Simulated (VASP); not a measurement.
Method: PBEsol GGA, VASP's PBE PAW potentials (set 64) (plane waves; VASP).

The input files of a VASP run:

### INCAR
```
LMAXMIX=6   # l cut-off of mixed one-centre charges
LASPH=.TRUE.   # aspherical one-centre terms
ALGO=Normal   # blocked Davidson
PREC=Accurate
SYSTEM=W2C
ISMEAR=0
EDIFF=1E-6   # SCF stop (eV)
LCHARG=.FALSE.
LREAL=.FALSE.   # projection in real space or not
SIGMA=0.2
ISIF=2   # forces and stress, cell fixed
NELM=100   # most electronic steps
LWAVE=.FALSE.
GGA=PS   # PBEsol
ENCUT=400   # plane-wave cut-off (eV)
```

KPOINTS:
```
K-points
0
gamma
 10 10 1
0 0 0
```

POSCAR:
```
W2C
1
    3.1256760000     0.0000000000     0.0000000000
   -1.5628380000     2.7069150000     0.0000000000
    0.0000000000     0.0000000000    16.5413520000
C W
1 2
Direct
  0.0000000000   0.0000000000   0.5000000000
  0.3333330000   0.6666670000   0.5768180000
  0.6666670000   0.3333330000   0.4231820000
```

POTCAR, in this order: C W_sv (PBE.64 set). Program: vasp_std.

Question: What will the output report for the number of irreducible k-points (NKPTS), largest plane-wave count, number of space-group operations, FFT grid (NGX, NGY, NGZ)?

Answer: 
```yaml
number of irreducible k-points (NKPTS): 14
largest_plane_wave_count: 2555
number_of_space_group_operations: 12
FFT grid (NGX, NGY, NGZ): 20 × 20 × 108
```

The cell is a sheet with vacuum, built from a generated structure.
